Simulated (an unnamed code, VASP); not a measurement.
## MgPbS3: VASP beside the unnamed code

Aim: how closely do two programs agree when they are given the same cell, functional and k mesh? The cell is generated by rule, not measured, and may not be a known phase. The cell is taken from a series of runs on this material, whose earlier steps may have relaxed, scaled, displaced or heated it; both programs get it as it stands.

Main program and level: unnamed code; plane waves, with VASP 6.6.1 beside it; PBEsol.

The structure was built from a prototype and need not be the compound's stable phase.

## (1) The starting structure

Symmetry: Pmma, No. 51, orthorhombic system. Conventional cell: a = 4.749 Å, b = 5.582 Å, c = 10.411 Å, α = 90.00°, β = 90.00°, γ = 90.00°. Nearest to Mg lie 7 S at 2.53 to 3.15 Å and 2 Mg at 2.90 Å. Pb has 6 S at 2.82 to 2.95 Å nearest. Nearest to S lie 2 S at 2.37 Å and 2 Pb at 2.90 Å and 4 Mg at 3.15 Å. Nearest to S lie 2 S at 2.37 Å and 2 Pb at 2.82 Å. S has 3 Mg at 2.53 to 2.54 Å and 2 Pb at 2.95 Å nearest. Farther neighbours and most contacts between anions are not listed.

Structure file:

```cif
data_structure
_symmetry_space_group_name_H-M 'P 1'
_symmetry_Int_Tables_number 1
_cell_length_a 4.7493
_cell_length_b 5.5821
_cell_length_c 10.4111
_cell_angle_alpha 90.000
_cell_angle_beta 90.000
_cell_angle_gamma 90.000
_cell_volume 276.01
loop_
_atom_site_label
_atom_site_type_symbol
_atom_site_fract_x
_atom_site_fract_y
_atom_site_fract_z
_atom_site_occupancy
Mg1 Mg 0.25000 0.00000 0.08005 1
Mg2 Mg 0.75000 0.00000 0.91995 1
Pb3 Pb 0.25000 0.50000 0.74562 1
Pb4 Pb 0.75000 0.50000 0.25438 1
S5 S 0.00000 0.50000 0.00000 1
S6 S 0.50000 0.50000 0.50000 1
S7 S 0.00000 0.50000 0.50000 1
S8 S 0.50000 0.50000 0.00000 1
S9 S 0.25000 0.00000 0.83655 1
S10 S 0.75000 0.00000 0.16345 1
```

## (2) the unnamed code: relaxation of cell and atoms, PBEsol, pair 1

The unnamed code runs on its PAW soft_1 files.

The relaxed volume is the usual yardstick between codes: in a stiff, nearly cubic crystal its relative difference is about their pressure difference at one cell divided by the bulk modulus.

input.yaml reads:

```yaml
crystal:
  lattice:
    - [4.7493444875, 0.0, 0.0]
    - [0.0, 5.5821271465, 0.0]
    - [0.0, 0.0, 10.411079401]
  atoms:
    - { symbol: Mg, position: [0.25, 0.0, 0.080050372] }
    - { symbol: Mg, position: [0.75, 0.0, 0.919949628] }
    - { symbol: Pb, position: [0.25, 0.5, 0.7456230263] }
    - { symbol: Pb, position: [0.75, 0.5, 0.2543769737] }
    - { symbol: S, position: [0.0, 0.5, 0.0] }
    - { symbol: S, position: [0.5, 0.5, 0.5] }
    - { symbol: S, position: [0.0, 0.5, 0.5] }
    - { symbol: S, position: [0.5, 0.5, 0.0] }
    - { symbol: S, position: [0.25, 0.0, 0.8365487926] }
    - { symbol: S, position: [0.75, 0.0, 0.1634512074] }
kpoints:
  mp_grid: { grid: [8, 6, 4] }
hamiltonian:
  xc: pbesol
  pseudopotentials: { kind: paw, paw: { folder: soft_1 }, xc_functional: pbe }
scf:
  occupations: { method: methfessel_paxton, width: 0.2 }
output:
  forces: true
  stress: true
  eigenvalues: true
relax:
  adjacent_minimum: "off"
  f_tol: 0.001
  max_steps: 60
  cell: { stress_tol: 0.01 }
```

On the command line:

```console
> dft run input.yaml --threads 8 --pin off --max-ram 16384MiB --backend cpu --events-out ev --progress --plain --runs-dir out
```

Numbers of over 12 decimals in the logs are rounded to 6 here.

Log:

```text
Engine: dft, aarch64-unknown-linux-gnu
Pseudopotentials: kind: paw
Pseudopotential: Mg, paw, valence charge 10, recommended cutoff 420 eV (normal), soft_1/Mg.paw
Pseudopotential: Pb, paw, valence charge 14, recommended cutoff 420 eV (normal), soft_1/Pb.paw
Pseudopotential: S, paw, valence charge 6, recommended cutoff 420 eV (normal), soft_1/S.paw
Functional definition: PBEsol
  exchange = pbesol_x
  correlation = pbesol_c
Crystal: 10 atoms, lattice volume = 276.013 Å³
Basis set: ecut = 420 eV, 5399 PW (Γ), exchange–correlation on 64×80×144 points (8 copies of the dense FFT grid, shifted against one another)
Bands: 52, of which v1, the nominal top of the filled ones, is band 42 counted from 1 (41 counted from 0)
Symmetry: 8 space group operations
Space group: Pmma (ITA 51), of the structure as read, at distance tolerance 6.5e-5 Å
k-points: 60 of 192
Non-local potential: Mg, projectors of the file, l = 0: 3, l = 1: 2, l = 2: 1
Non-local potential: Pb, projectors of the file, l = 0: 2, l = 1: 2, l = 2: 2, l = 3: 1
Non-local potential: S, projectors of the file, l = 0: 2, l = 1: 2, l = 2: 1
PAW form: soft (Blöchl's): semilocal exchange-correlation on the pseudo side does not see the compensation charge
PAW frozen core: Mg, regenerated for the run's functional, and the local potential with it (the file was generated under x = pbe(κ = 0.804, μ = 0.219515), c = pbe(β = 0.066725))
PAW frozen core: Pb, regenerated for the run's functional, and the local potential with it (the file was generated under x = pbe(κ = 0.804, μ = 0.219515), c = pbe(β = 0.066725))
PAW frozen core: S, regenerated for the run's functional, and the local potential with it (the file was generated under x = pbe(κ = 0.804, μ = 0.219515), c = pbe(β = 0.066725))
PAW one-centre angular grid: Mg, 110 points (default); XC on 64 Gauss nodes
PAW one-centre angular grid: Pb, 590 points (default); XC on 64 Gauss nodes
PAW one-centre angular grid: S, 110 points (default); XC on 64 Gauss nodes
Initial density: superposition of atomic densities (chi_scale 0.1, normalization cell, long waves kept (reshape's long-wave potential 0.69 eV rms))
Initial wavefunctions: pseudopotential atomic-orbital guess
Functional: x = pbesol(κ = 0.804, μ = 0.123457), c = pbesol(β = 0.046)
SCF iter   1: F=—  HF=-32655.973208 eV  |F-HF|=—  |Δ(HF+E_count)|=         —  Δρ=4.21e-2  dr2=3.48e1  ethr=3.10e-3  ⟨swp⟩=9.8  Hψ=16653  notcnv=0
preconditioner: auto → LDOS  [metal: Δε(μ)=0.021 eV  Ē_g=11.397 eV  σ=0.200 eV  W_gap=0.09  n_scr=50 (ndim 8)  ℏωp=18.4 eV  f_vac=0.128  D(μ)=2.65/eV (n_scr^D=10)  β→1.0]
SCF iter   2: F=—  HF=-32654.429675 eV  |F-HF|=—  |Δ(HF+E_count)|=    1.54e0  S|Δr|=    0.00e0  Δρ=3.96e-2  dr2=1.97e1  ethr=3.10e-3  ⟨swp⟩=5.2  Hψ=9385  notcnv=0  defer=188
SCF iter   3: F=—  HF=-32651.850878 eV  |F-HF|=—  |Δ(HF+E_count)|=    2.58e0  S|Δr|=    0.00e0  Δρ=8.20e-3  dr2=3.22e-1  ethr=3.10e-3  ⟨swp⟩=3.8  Hψ=6582  notcnv=0  defer=194
SCF iter   4: F=—  HF=-32651.764418 eV  |F-HF|=—  |Δ(HF+E_count)|=   8.65e-2  S|Δr|=    0.00e0  Δρ=3.01e-3  dr2=4.72e-2  ethr=3.84e-4  ⟨swp⟩=2.0  Hψ=4936  notcnv=0  defer=196
SCF iter   5: F=—  HF=-32651.761150 eV  |F-HF|=—  |Δ(HF+E_count)|=   3.27e-3  S|Δr|=    0.00e0  Δρ=1.70e-3  dr2=1.62e-2  ethr=5.62e-5  ⟨swp⟩=2.3  Hψ=4390  notcnv=0  defer=196
SCF iter   6: F=—  HF=-32651.757010 eV  |F-HF|=—  |Δ(HF+E_count)|=   4.14e-3  S|Δr|=    0.00e0  Δρ=4.83e-4  dr2=1.38e-3  ethr=1.93e-5  ⟨swp⟩=2.0  Hψ=4147  notcnv=0  defer=195
SCF iter   7: F=—  HF=-32651.756750 eV  |F-HF|=—  |Δ(HF+E_count)|=   2.59e-4  S|Δr|=    0.00e0  Δρ=1.70e-4  dr2=1.34e-4  ethr=1.64e-6  ⟨swp⟩=2.0  Hψ=3984  notcnv=0  defer=195
SCF iter   8: F=—  HF=-32651.756727 eV  |F-HF|=—  |Δ(HF+E_count)|=   2.37e-5  S|Δr|=    0.00e0  Δρ=5.30e-5  dr2=9.44e-6  ethr=1.60e-7  ⟨swp⟩=2.0  Hψ=4350  notcnv=0  defer=195
SCF iter   9: F=—  HF=-32651.756926 eV  |F-HF|=—  |Δ(HF+E_count)|=   1.99e-4  S|Δr|=    0.00e0  Δρ=2.18e-5  dr2=4.47e-6  ethr=1.12e-8  ⟨swp⟩=2.0  Hψ=4745  notcnv=0  defer=198
SCF iter  10: F=—  HF=-32651.756925 eV  |F-HF|=—  |Δ(HF+E_count)|=   8.07e-7  S|Δr|=    0.00e0  Δρ=9.77e-6  dr2=2.71e-7  ethr=5.32e-9  ⟨swp⟩=2.0  Hψ=3755  notcnv=0  defer=198
SCF iter  11: F=-32651.756925 eV  HF=-32651.756925 eV  |F-HF|=2.74e-8  |Δ(HF+E_count)|=   1.08e-7  S|Δr|=    0.00e0  Δρ=3.63e-6  dr2=7.57e-8  ethr=1.19e-10  ⟨swp⟩=16.5  Hψ=17592  notcnv=0
SCF 1 converged in 11 iterations: F = -32651.756925 eV  dr2 = 7.57e-8
  greatest PAW one-centre occupation: 1.000 electrons in one spin orbital (limit 2), on the Mg atom at site 1 (counted from 0), in its partial waves of l = 0
relax step   1: F+E_penalty+E_count = -32651.75692535 eV  Δ(F+E_penalty+E_count) = +0.000e0 eV  max|allowed force component| = 2.092e-1 eV/Å  Δτ_max = 0.0000 Å  P = -0.179 GPa  Ω = 276.013 Å³  (11 SCF iters, dr2 threshold 1.00e-7 eV, accepted)
[...]
relax step   6: F+E_penalty+E_count = -32651.76432820 eV  Δ(F+E_penalty+E_count) = -1.905e-6 eV  max|allowed force component| = 6.774e-5 eV/Å  Δτ_max = 0.0003 Å  P = +0.000 GPa  Ω = 275.158 Å³  energy of the carried Pulay correction = +9.714e-5 eV  (6 SCF iters, dr2 threshold 2.59e-10 eV, accepted)
[...]
relax step   7: F+E_penalty+E_count = -32651.76424147 eV  Δ(F+E_penalty+E_count) = +8.673e-5 eV  max|allowed force component| = 6.849e-5 eV/Å  Δτ_max = 0.0000 Å  P = +0.000 GPa  Ω = 275.158 Å³  stress off target by 1.79e-3 GPa  SCF on the basis re-selected at this cell (its energy is not comparable with the rows above)  (8 SCF iters)
basis re-selected at this cell: Δ(F+E_penalty+E_count) = +8.673e-5 eV, ΔP = +0.000 GPa vs the last step (what re-selecting the basis moved, of the pressure what is left beyond the Pulay correction that the steps carried, after the strain that the cell walked since its last selection, with what the two solves' SCF thresholds leave and, on support functions, any second-order correction that the steps lacked; it is no m [...]
SCF converged after 8 iterations
Stability not checked: this state was not tested for a lower state beside it, because cold or Methfessel-Paxton smearing, or corrected tetrahedra, fill the levels in a way that the test cannot read (fill_not_monotonic; see scf.lower_state_search)
Free energy (F): -32651.764241 eV
Harris-Foulkes:  -32651.764241 eV  (|F-HF|=1.46e-11)
Internal energy: -32651.755085 eV  (E = F + TS)
E sigma→0 (E₀):  -32651.761952 eV
Entropy (-TS):   -0.009156 eV (-0.916 meV/atom)
Fermi energy:    5.146918 eV
Step filling:    the computed levels leave a gap of 0.0379 eV = 0.2 smearing widths at the electron count; against every level under it full and every level over it empty, smearing changes F+E_penalty+E_count by -6.980 meV and its σ→0 estimate by -4.691 meV
--- Per-component energies (eV) ---
  E_band       = -1010.961792
  E_kinetic    = 1356.124331
  E_local      = -8934.196284  (includes V_loc(G=0)·N_el)
  E_nonlocal   = 1214.954795
  E_hartree    = 3435.264059
  E_xc         = -989.447629
  E_vxc        = -839.866044  (∫ρ·V_xc dr)
  E_paw        = -24615.548085  (= ΣΔE_a)
  E_vpaw       = -678.506417  (= ΣTr[D̂ρ^β])
  E_aug_tail   = -0.000297  (compensation charges beyond the density's cutoff)
  E_ewald      = -4119.519737
  E_core_change = 0.613761  (= ΣΔE_core)
  E_smearing   = -0.009156  (= −TS)
  E_closure    = 0.000000  (closes the sum)
  Σ components = -32651.764241   (vs F -32651.764241, Δ=0.00e0)
--- Forces (eV/Å), atoms counted from 1 ---
  atom   1  Mg     0.00000000     0.00000000    -0.00004714
  atom   2  Mg     0.00000000     0.00000000     0.00004714
  atom   3  Pb     0.00000000     0.00000000    -0.00004807
  atom   4  Pb     0.00000000     0.00000000     0.00004807
  atom   5  S     -0.00000000    -0.00000000     0.00000000
  atom   6  S     -0.00000000    -0.00000000     0.00000000
  atom   7  S      0.00000000    -0.00000000     0.00000000
  atom   8  S     -0.00000000    -0.00000000     0.00000000
  atom   9  S      0.00000000     0.00000000     0.00006849
  atom  10  S      0.00000000     0.00000000    -0.00006849
  max |Σ_I F_I| component: 1.36e-20 eV/Å
--- Stress (GPa, compression-positive) ---
       -0.001016       0.000000       0.000000
        0.000000       0.001792       0.000000
        0.000000       0.000000      -0.000262
  P = ⅓ Tr σ = 0.0002 GPa (0.002 kbar)
--- Band table (eV; the first three rows and the last of 60) ---
  k-point 0: bands = [... 38 lower, 4.0648, 4.2915, 4.7217, 5.4310, 6.0207, 6.8108, 6.9111, 7.2637, ... 6 higher]
  k-point 1: bands = [... 38 lower, 3.7268, 4.2915, 4.4872, 5.4309, 6.1264, 6.8494, 7.5892, 7.6406, ... 6 higher]
  k-point 2: bands = [... 38 lower, 3.9097, 4.1792, 4.2915, 5.4308, 6.1891, 6.8195, 8.0568, 8.3990, ... 6 higher]
  k-point 59: bands = [... 38 lower, 4.0495, 4.0495, 4.1827, 4.1827, 4.5805, 4.5805, 5.8519, 5.8519, ... 6 higher]
--- Relaxed structure (6 steps of the walk, 5 accepted, 1 SCFs on fresh bases) ---
  F+E_penalty+E_count = -32651.76424147 eV   max|allowed force component| = 6.849e-5 eV/Å   (the final SCF, on the basis selected at the relaxed cell)
  cell:  # Å, volume = 275.1579 Å³
    - [4.724277, 0.0, 0.0]
    - [0.0, 5.588486, 0.0]
    - [0.0, 0.0, 10.422033]
  atoms:
    - { symbol: Mg, position: [0.250000, 0, 0.080276] }
    - { symbol: Mg, position: [0.75, 0, 0.919724] }
    - { symbol: Pb, position: [0.250000, 0.500000, 0.743975] }
    - { symbol: Pb, position: [0.75, 0.500000, 0.256025] }
    - { symbol: S, position: [0, 0.500000, 0] }
    - { symbol: S, position: [0.500000, 0.500000, 0.500000] }
    - { symbol: S, position: [0, 0.500000, 0.500000] }
    - { symbol: S, position: [0.500000, 0.500000, 0] }
    - { symbol: S, position: [0.250000, 0, 0.836286] }
    - { symbol: S, position: [0.75, 0, 0.163714] }
```

Wall time 55 s (8 threads of Arm Neoverse V1, shared host); peak memory 1.3 GiB.

[end of part 1 of 3]

[Lines on the potential files, build, host, timing and source positions are cut from VASP's logs without a mark.]

[Logs are printed without paths, hosts, clocks, repeated set-up lines and the standing remarks that a program may print on its own settings, such as how far it seeks lower states.]

[Hosts, paths, dates, database ids (printed as entryN), source tags and the programs' standing remarks are cut or masked in the printed files.]

[VASP runs that did not converge can be left out without a line of their own.]
